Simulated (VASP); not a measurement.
# SrY4 in VASP: notebook

The runs below take SrY4 through single point, with PBE.

Everything below comes from runs of VASP 6.6.1. Logs are shortened: lines on timing, memory, paths and dates and some standing lists are left out, and cuts for length are marked.

**1. The cell of the first run**

The cell holds a disordered packing, 20 atoms: a = 8.885 Å, b = 9.605 Å, c = 8.895 Å, α = 86.75°, β = 90.58°, γ = 88.76°.

**2. Single point, PBE**

Input file INCAR:

```
ALGO = Normal ; EDIFF = 1E-6
ENCUT = 400 ; GGA = PE
GGA_COMPAT = False ; ISIF = 2
ISMEAR = -1 ; ISYM = -1
LASPH = True ; LCHARG = False
LREAL = Auto ; LWAVE = False
NBANDS = 124 ; NELM = 120
PREC = Accurate ; SIGMA = 0.206
```

Input file KPOINTS:

```
explicit points
1
Reciprocal
  0.25000000   0.25000000   0.25000000 1
```

Input file POSCAR:

```
SrY4
1.0
    8.8840720000      0.1002130000     -0.0465070000
    0.1002130000      9.6010150000      0.2621380000
   -0.0465070000      0.2621380000      8.8911790000
Y Sr
16 4
Direct
   -0.0063695718      0.9604851326      0.1687780798
    0.6000659156      0.5459026227      0.9236101808
    0.9090453377      0.3503063053      0.6981847264
    0.7515374039      0.1612654502      0.9673232254
    0.9681827858      0.7520755821      0.4846437900
    0.7584827237      0.1098911699      0.4285086494
    0.7209436994      0.8819478946      0.7707738053
    0.9800295040      0.6691966933      0.9658951135
    0.4439595431      0.2846453635      0.1749997228
    0.2960742174      0.5661611727      0.1834858084
    0.2056931289      0.2705913139      0.3925932550
    0.7364153338      0.7994544705      0.2004983897
    0.0976812092      0.2153410943      0.0223164753
    0.0561806505      0.0365298070      0.6957813967
    0.5576028611      0.6422359704      0.4891383902
    0.7632162891      0.4448452272      0.2426245228
    0.3411176007      0.8846929682      0.4470093011
    0.2221637266      0.5598913631      0.7165574291
    0.4608217694      0.2440390057      0.6876741027
    0.4110505017      0.9630445991      0.0375823207
```

Potentials or basis: VASP PAW PBE potentials, release 64 (Y_sv, Sr_sv).

Run with:

```sh
$ cat potpaw_PBE.64/Y_sv/POTCAR potpaw_PBE.64/Sr_sv/POTCAR > POTCAR
$ mpirun -np 1 vasp_std > vasp.out
```

OUTCAR:

```text
EDIFF = 1E-6
   ENCUT = 400
   GGA = PE
   ISIF = 2
   ISMEAR = -1
   ISYM = -1
   LASPH = True
   LREAL = Auto
   NELM = 120
   PREC = Accurate

 ion  position               nearest neighbor table
   1  0.994  0.960  0.169-  12 2.79  13 2.88   4 3.30   5 3.37   8 3.42   6 3.48  20 3.90  17 3.97
                            11 4.15  14 4.27
   2  0.600  0.546  0.924-  16 3.26   9 3.58  10 3.58   7 3.62   8 3.62  12 3.77  18 3.81  19 3.89
                             4 3.90   3 3.92  15 3.94  20 4.48
   3  0.909  0.350  0.698-  14 3.26   4 3.27  18 3.48  13 3.49   6 3.68  11 3.90   2 3.92   8 4.04
                            19 4.13   5 4.25  16 4.28
   4  0.752  0.161  0.967-  13 3.17   3 3.27   7 3.30   1 3.30   9 3.53  19 3.61  20 3.65  16 3.77
                            14 3.86   2 3.90  12 3.95   6 4.10
   5  0.968  0.752  0.485-  12 3.25   1 3.37  18 3.47  14 3.50  17 3.59   7 3.64  15 3.82   6 3.88
                            16 4.19   3 4.25   8 4.31
   6  0.758  0.110  0.429-   1 3.48  16 3.53  14 3.57   7 3.67   3 3.68  12 3.71  19 3.78   9 3.87
                             5 3.88   4 4.10  11 4.30  17 4.33
   7  0.721  0.882  0.771-   4 3.30  14 3.41   8 3.44   2 3.62   5 3.64   6 3.67  20 3.75  15 3.80
                            12 3.86  19 4.16  17 4.41
   8  0.980  0.669  0.966-  12 3.30  18 3.30   1 3.42   7 3.44  10 3.49   2 3.62  16 3.75   3 4.04
                            14 4.23   5 4.31
   9  0.444  0.285  0.175-  11 2.88  10 2.99  16 3.32  20 3.40  13 3.44   4 3.53   2 3.58   6 3.87
                            19 4.38  17 4.54  19 4.56
  10  0.296  0.566  0.183-   9 2.99  11 3.42   8 3.49   2 3.58  15 3.67  17 3.98  20 4.11  13 4.16
                            18 4.20  16 4.31
  11  0.206  0.271  0.393-   9 2.88  10 3.42  19 3.45  13 3.49  14 3.69  17 3.87   3 3.90  18 4.12
                             1 4.15   6 4.30
  12  0.736  0.799  0.200-   1 2.79   5 3.25   8 3.30  15 3.34  16 3.41  20 3.52   6 3.71   2 3.77
                             7 3.86   4 3.95  17 4.25
  13  0.098  0.215  0.022-   1 2.88   4 3.17   9 3.44  14 3.48   3 3.49  11 3.49  20 3.65  10 4.16
                            16 4.23  18 4.33  19 4.41
  14  0.056  0.037  0.696-   3 3.26   7 3.41  13 3.48   5 3.50   6 3.57  11 3.69  17 3.71   4 3.86
                            19 4.15   8 4.23   1 4.27  20 4.38
  15  0.558  0.642  0.489-  17 2.99  12 3.34  16 3.48  10 3.67  18 3.69   7 3.80   5 3.82   2 3.94
                            19 4.23
  16  0.763  0.445  0.243-   2 3.26   9 3.32  12 3.41  15 3.48   6 3.53   8 3.75   4 3.77   5 4.19
                            13 4.23   3 4.28  10 4.31
  17  0.341  0.885  0.447-  15 2.99   5 3.59  14 3.71  20 3.74  11 3.87   1 3.97  10 3.98  18 3.99
                            12 4.25  19 4.31   6 4.33   7 4.41   9 4.54
  18  0.222  0.560  0.717-   8 3.30   5 3.47   3 3.48  19 3.69  15 3.69   2 3.81  17 3.99  11 4.12
                            10 4.20  13 4.33
  19  0.461  0.244  0.688-  11 3.45   4 3.61  18 3.69   6 3.78   2 3.89  20 4.04   3 4.13  14 4.15
                             7 4.16  15 4.23  17 4.31   9 4.38  13 4.41   9 4.56
  20  0.411  0.963  0.038-   9 3.40  12 3.52  13 3.65   4 3.65  17 3.74   7 3.75   1 3.90  19 4.04
                            10 4.11  14 4.38   2 4.48

IMPORTANT INFORMATION: All symmetrisations will be switched off!
NOSYMM: (Re-)initialisation of all symmetry stuff for point group C_1.

[... 108 lines left out ...]
     AMIX_MAG =   1.60;   BMIX_MAG =  1.00
  volume/ion in A,a.u.               =      37.88       255.65
  Fermi-wavevector in a.u.,A,eV,Ry     =   1.077460  2.036105 15.795286  1.160921
  Thomas-Fermi vector in A             =   2.213373
   LORBIT       =      0    0 simple, 1 ext, 2 COOP (PROOUT), +10 PAW based schemes
   GGA     = PE    functional components
   LHFCALC =     F    Hartree Fock is set to
   AEXX    =    0.0000 exact exchange contribution
   IVDW    =     0    specifies the selected vdW correction
   LEPSILON=     F    determine dielectric tensor
   LRPA    =     F    only Hartree local field effects (RPA)
 non-spin polarized calculation
  energy-cutoff  :      400.00
  volume of cell :      757.66
 maximum number of plane-waves:     13774
 NGX is ok and might be reduce to    60
   NGX = 29   NGY = 31   NGZ = 29

 number of electron     216.0000005 magnetization

 Free energy of the ion-electron system (eV)
  ---------------------------------------------------
  ext. energy  EPLUGINS =         0.00000000
  ---------------------------------------------------
  free energy    TOTEN  =      -102.93543704 eV

  energy without entropy =      -98.53530594  energy(sigma->0) =     -100.73537149

 E-fermi :   2.3587     XC(G=0):  -8.7415

 val. band max:        2.2879193401   @ k =   0.2500   0.2500   0.2500
 cond. band min:       2.4289957068   @ k =   0.2500   0.2500   0.2500
 fundamental gap:      0.1410763667
 Fermi energy:         2.3586899247

 k-point     1 :       0.2500    0.2500    0.2500
  band No.  band energies     occupation
      1     -40.8065      2.00000
      2     -40.7668      2.00000
      3     -40.6952      2.00000
      4     -40.6768      2.00000
      5     -40.6563      2.00000
      6     -40.6459      2.00000
[... 112 lines left out ...]
    119       2.9631      0.10101
    120       3.0628      0.06347
 [bands above 120 left out]

------------------------ aborting loop because EDIFF is reached ----------------------------------------

  FORCE on cell =-STRESS in cart. coord.  units (eV):
  Direction    XX          YY          ZZ          XY          YZ          ZX
  --------------------------------------------------------------------------------------
  -------------------------------------------------------------------------------------
  Total        8.5514880      2.7278326     -4.1304710     -1.3530664     -3.1615206     -1.5821485
  in kB       18.0833098      5.7683811     -8.7344549     -2.8612470     -6.6854747     -3.3456729
  external PRESSURE =       5.0390787 kB  Pullay stress =       0.0000000 kB

 VOLUME and BASIS-vectors are now :
 -----------------------------------------------------------------------------
  energy-cutoff  :      400.00
  volume of cell :      757.66
      direct lattice vectors                 reciprocal lattice vectors
     8.884072000  0.100213000 -0.046507000     0.112577710 -0.001192095  0.000624006
     0.100213000  9.601015000  0.262138000    -0.001192095  0.104252188 -0.003079895
    -0.046507000  0.262138000  8.891179000     0.000624006 -0.003079895  0.112565092

 POSITION                                       TOTAL-FORCE (eV/Angst)
 -----------------------------------------------------------------------------------
      8.91589      9.36545      1.70621         1.442856     -0.016986      0.301377
      5.34278      5.54347      8.32718         0.253218      0.115316     -0.358968
      8.07866      3.63742      6.25724        -0.558712      0.900350     -0.623095
      6.64789      1.87720      8.60797        -0.416366      0.361723      0.546456
      8.65423      7.44476      4.46118        -0.778636     -0.544081      0.020676
      6.72950      1.24341      3.80348         0.081324     -0.539556     -0.209443
[... 12 lines left out ...]
      4.08645      2.56947      6.15677         0.275667     -0.059106      0.202366
      3.74656      9.29725      0.56749        -0.578825     -0.901811     -0.399442
 -----------------------------------------------------------------------------------
    total drift:                                0.000782      0.002065     -0.002822

  FREE ENERGIE OF THE ION-ELECTRON SYSTEM (eV)
  ---------------------------------------------------
  free  energy   TOTEN  =      -102.9354370448 eV

  energy  without entropy=      -98.5353059390  energy(sigma->0) =     -100.73537149
```

stdout:

```text
POSCAR found type information on POSCAR Y Sr
 POSCAR found :  2 types and      20 ions
 scaLAPACK will be used
 LDA part: xc-table for (Slater+PW92), standard interpolation
 POSCAR, INCAR and KPOINTS ok, starting setup
 FFT: planning ... GRIDC
[... 17 lines left out ...]
|     is unoccupied at all k-points. It is always recommended to include      |
|     a few unoccupied bands to accelerate the convergence of                 |
|     molecular-dynamics runs (even for insulators or semiconductors),        |
|     since the presence of unoccupied bands improves wavefunction            |
|     prediction and helps to suppress 'band-crossings'.                      |
|                                                                             |
 -----------------------------------------------------------------------------
```

Wall time 6.2 min (1 thread of Intel Xeon Platinum 8488C (Sapphire Rapids), shared host); peak memory 0.54 GiB.

What came out:

| Quantity | Value |
| --- | --- |
| Free energy | -102.9354 eV |
| Pressure | 0.5 GPa |
| Largest force | 2.370 eV/Å |

Forces in eV/Å, atoms in the order of the input:
```
Y    1.443 -0.017  0.301
Y    0.253  0.115 -0.359
Y   -0.559  0.900 -0.623
Y   -0.416  0.362  0.546
Y   -0.779 -0.544  0.021
Y    0.081 -0.540 -0.209
Y   -0.120 -0.334 -0.385
Y   -0.414 -0.233 -0.044
Y    1.293 -0.503 -0.546
Y   -0.321  1.035  0.415
Y   -1.963 -0.350  0.699
Y   -1.824 -0.498 -0.229
Y    0.738  2.211 -0.428
Y    0.106 -0.370  0.387
Y    1.131 -1.664  0.349
Y    1.166 -0.151  0.313
Sr  -0.316  1.521 -0.022
Sr   0.804  0.021  0.013
Sr   0.276 -0.059  0.202
Sr  -0.579 -0.902 -0.399
```

Levels at points of the mesh, in eV from the Fermi level:
```csv
k point,band 105,band 106,band 107,band 108,band 109,band 110,band 111,band 112
"(0.25, 0.25, 0.25)",-0.21,-0.16,-0.11,-0.07,0.07,0.15,0.16,0.20
```

Caveat: the highest band is partly filled, so the run has too few bands; the atoms stand as in a frame of molecular dynamics.

**3. Single point, PBE**

Input file INCAR:

```
SYSTEM = SrY4
PREC = Accurate
ENCUT = 400
EDIFF = 1E-6
ISMEAR = -1
SIGMA = 0.1482
LREAL = Auto
LASPH = .TRUE.
NELM = 120
ALGO = Normal
ISIF = 2
LWAVE = .FALSE.
LCHARG = .FALSE.
GGA = PE
ISYM = -1
NBANDS = 124
GGA_COMPAT = .FALSE.
```

KPOINTS is that of step 2.

Input file POSCAR:

```
SrY4
1.0
    8.8840720000      0.1002130000     -0.0465070000
    0.1002130000      9.6010150000      0.2621380000
   -0.0465070000      0.2621380000      8.8911790000
Y Sr
16 4
Direct
    1.0222666992      0.9256407224      0.1719137529
    0.6123061403      0.5261078239      0.9436360092
    0.8854107115      0.3744754813      0.7010949327
    0.7639010861      0.1554074921      0.9698346573
    0.9604677467      0.7241420343      0.4814987224
    0.7611465026      0.0941869895      0.4411398816
    0.7660908710      0.8712996121      0.7585740710
    0.9479244158      0.6706930494      0.9837857259
    0.4246012691      0.2823395681      0.1419214484
    0.3049743648      0.5708554964      0.2085139130
    0.1876147872      0.2815075020      0.3996170347
    0.7121931957      0.8137301167      0.2070433385
    0.1079688890      0.2492934558      0.0428930765
    0.0446350880      0.0467697136      0.6931702449
    0.5607648436      0.6245894487      0.5157337246
    0.7907761769      0.4438327475      0.2399273706
    0.3387642951      0.9061584370      0.4192969628
    0.2397574572      0.5770158354      0.7430494452
    0.4892859352      0.2402660103      0.6790645391
    0.4091196220      0.9411329754      0.0329829385
```

Potentials or basis: VASP PAW PBE potentials, release 64 (Y_sv, Sr_sv).

Run with:

```sh
$ cat potpaw_PBE.64/Y_sv/POTCAR potpaw_PBE.64/Sr_sv/POTCAR > POTCAR
$ mpirun -np 1 vasp_std > vasp.out
```

Wall time 3.9 min (1 thread of Intel Xeon Platinum 8488C (Sapphire Rapids), shared host); peak memory 0.52 GiB.

Results (log left out):

* Free energy: -103.2013 eV
* Pressure: 0.2 GPa
* Largest force: 2.102 eV/Å

Forces in eV/Å, atoms in the order of the input:
```
Y    0.562  1.232 -0.137
Y   -0.196  0.559 -0.793
Y    0.061  0.602 -0.488
Y   -0.181 -0.009  0.795
Y   -0.255 -0.311 -0.132
Y    0.468 -0.200 -0.982
Y   -1.476 -0.300  0.127
Y    0.856 -1.100 -0.176
Y    2.017 -0.558  0.202
Y   -0.636  0.910  0.115
Y   -1.339 -0.124  0.845
Y   -0.892 -0.686  0.232
Y   -0.614  0.712 -0.859
Y    0.966  0.064  0.480
Y    1.102 -0.745 -0.096
Y    0.399 -0.317  0.999
Sr   0.069  0.664  0.639
Sr   0.081 -0.043  0.225
Sr  -0.457  0.002  0.219
Sr  -0.538 -0.351 -1.214
```

Stress tensor (GPa, compression positive):
```
 1.83  0.30  0.12
 0.30 -0.83 -0.54
 0.12 -0.54 -0.45
```

Levels at points of the mesh, in eV from the Fermi level:
```csv
k point,band 106,band 107,band 108,band 109,band 110,band 111
"(0.25, 0.25, 0.25)",-0.16,-0.06,-0.06,0.04,0.09,0.20
```

Caveat: the atoms stand as in a frame of molecular dynamics.

**4. Single point, PBE**

Input file INCAR:

```
PREC = Accurate
ENCUT = 400
EDIFF = 1E-6
ISMEAR = -1
SIGMA = 0.1482
LREAL = Auto
LASPH = T
NELM = 120
ALGO = Normal
ISIF = 2
LWAVE = F
LCHARG = T
GGA = PE
LELF = T
LVHAR = T
NBANDS = 124
ISYM = -1
GGA_COMPAT = F
```

KPOINTS is that of step 3.

Input file POSCAR:

```
SrY4
1.0
    8.8840720000      0.1002130000     -0.0465070000
    0.1002130000      9.6010150000      0.2621380000
   -0.0465070000      0.2621380000      8.8911790000
Y Sr
16 4
Direct
    1.0320845781      0.9255929135      0.1894584602
    0.5951354950      0.5387928300      0.9381304652
    0.8861412765      0.3815227676      0.6890886076
    0.7518849042      0.1531038306      1.0078400828
    0.9274368672      0.7015820744      0.4675543012
    0.7683700959      0.1338482998      0.4272817882
    0.7580948063      0.8685648134      0.7421748985
    0.9570640024      0.6488133687      0.9757679535
    0.4428922032      0.2694432913      0.1257862722
    0.3233428196      0.5537919667      0.2354708848
    0.1655756040      0.2938093198      0.3943513945
    0.7164868882      0.8055860417      0.2137806406
    0.1245382408      0.2727602907      0.0228315123
    0.0705825804      0.0671269353      0.6837619694
    0.5775538811      0.6023629036      0.5280894796
    0.7517979783      0.4497521297      0.2606570788
    0.3784794729      0.9052023638      0.4261494463
    0.2306159320      0.5820542444      0.7454995248
    0.4910826285      0.2456713788      0.6957424854
    0.3892887929      0.9437350738      0.0117442050
```

Potentials or basis: VASP PAW PBE potentials, release 64 (Y_sv, Sr_sv).

Run with:

```sh
$ cat potpaw_PBE.64/Y_sv/POTCAR potpaw_PBE.64/Sr_sv/POTCAR > POTCAR
$ mpirun -np 1 vasp_std > vasp.out
```

OUTCAR:

```text
PREC = Accurate
   ENCUT = 400
   EDIFF = 1E-6
   ISMEAR = -1
   LREAL = Auto
   LASPH = T
   NELM = 120
   ISIF = 2
   GGA = PE
   ISYM = -1

 ion  position               nearest neighbor table
   1  0.032  0.926  0.189-  12 3.06   5 3.34   8 3.43  20 3.56   4 3.59  13 3.68  17 3.71   6 3.79
                            11 4.25
   2  0.595  0.539  0.938-  16 3.24   9 3.32   8 3.43  10 3.61  18 3.65  15 3.67  19 3.77   3 3.77
                            12 3.81   7 3.85   4 3.94  20 4.35
   3  0.886  0.382  0.689-  14 3.41   5 3.58   6 3.59  15 3.66  18 3.70   4 3.71  13 3.72  11 3.75
                             2 3.77  19 3.77   8 3.78  16 4.00
[... 312 lines left out ...]
  in kB       15.7589798     -6.4636603     -6.9131256      2.3286171     -5.0012087     -1.1772559
  external PRESSURE =       0.7940646 kB  Pullay stress =       0.0000000 kB

 VOLUME and BASIS-vectors are now :
 -----------------------------------------------------------------------------
  energy-cutoff  :      400.00
  volume of cell :      757.66
      direct lattice vectors                 reciprocal lattice vectors
     8.884072000  0.100213000 -0.046507000     0.112577710 -0.001192095  0.000624006
     0.100213000  9.601015000  0.262138000    -0.001192095  0.104252188 -0.003079895
    -0.046507000  0.262138000  8.891179000     0.000624006 -0.003079895  0.112565092

 POSITION                                       TOTAL-FORCE (eV/Angst)
 -----------------------------------------------------------------------------------
      0.36899      8.93951      1.92565         0.460304      1.084561     -0.162344
      5.29759      5.47852      8.45465         0.315410      0.585778     -0.317964
      7.87873      3.93244      6.18561        -0.192634      0.296882      0.123176
      6.69478      1.54736      0.07487         0.996129     -0.026855     -0.023504
      8.28798      6.95141      4.29789         1.187397     -0.274332      0.423504
      6.81980      1.47409      3.79839         0.337272     -0.861785     -0.530798
[... 12 lines left out ...]
      4.35508      2.59029      6.22753        -0.585532     -0.161590     -0.218672
      3.55250      9.10290      0.33370        -0.121608     -0.797623     -0.930572
 -----------------------------------------------------------------------------------
    total drift:                                0.000419     -0.001401     -0.000669

  FREE ENERGIE OF THE ION-ELECTRON SYSTEM (eV)
  ---------------------------------------------------
  free  energy   TOTEN  =      -103.9664743685 eV

  energy  without entropy=     -101.5180803204  energy(sigma->0) =     -102.74227734
```

OSZICAR:

```text
N       E                     dE             d eps       ncg     rms          rms(c)
DAV:   1     0.141065127669E+04    0.14107E+04   -0.92279E+04   248   0.135E+03
DAV:   2     0.699360473208E+02   -0.13407E+04   -0.13076E+04   256   0.386E+02
DAV:   3    -0.785043846762E+02   -0.14844E+03   -0.14329E+03   368   0.792E+01
[... 20 lines left out ...]
DAV:  24    -0.103966469242E+03   -0.24399E-05   -0.24440E-05   160   0.461E-04    0.500E-04
DAV:  25    -0.103966471116E+03   -0.18737E-05   -0.18711E-05   160   0.364E-04    0.470E-04
DAV:  26    -0.103966472499E+03   -0.13836E-05   -0.13937E-05   160   0.289E-04    0.287E-04
DAV:  27    -0.103966473554E+03   -0.10548E-05   -0.10674E-05   136   0.255E-04    0.976E-05
DAV:  28    -0.103966474369E+03   -0.81443E-06   -0.80767E-06   136   0.189E-04
   1 F= -.10396647E+03 E0= -.10274228E+03  d E =-.244839E+01
```

Run time: 3.7 min. Hardware: 1 thread of Intel Xeon Platinum 8488C (Sapphire Rapids), shared host; peak memory 0.53 GiB.

What came out:

```yaml
Free_energy: -103.9665 eV
Pressure: 0.1 GPa
Largest_force: 1.446 eV/Å
```

Forces on the atoms (eV/Å):
```
Y    0.460  1.085 -0.162
Y    0.315  0.586 -0.318
Y   -0.193  0.297  0.123
Y    0.996 -0.027 -0.024
Y    1.187 -0.274  0.424
Y    0.337 -0.862 -0.531
Y   -0.747  0.247  0.308
Y    0.020 -0.435  0.626
Y    0.814 -0.235  1.008
Y   -0.434  1.138 -0.341
Y   -0.790 -0.545  0.541
Y   -1.336  0.078 -0.547
Y   -1.096  0.439 -0.596
Y   -0.030 -0.527  0.472
Y    0.208 -0.446  0.389
Y    0.769 -0.249 -0.249
Sr  -0.237  0.605  0.513
Sr   0.463  0.086 -0.487
Sr  -0.586 -0.162 -0.219
Sr  -0.122 -0.798 -0.931
```

Levels at points of the mesh, in eV from the Fermi level:
| k point | band 104 | band 105 | band 106 | band 107 | band 108 | band 109 | band 110 | band 111 | band 112 | band 113 |
| --- | --- | --- | --- | --- | --- | --- | --- | --- | --- | --- |
| (0.25, 0.25, 0.25) | -0.24 | -0.17 | -0.13 | -0.11 | -0.02 | 0.01 | 0.07 | 0.14 | 0.22 | 0.23 |

Caveat: the atoms stand as in a frame of molecular dynamics.

[end of part 1 of 2]
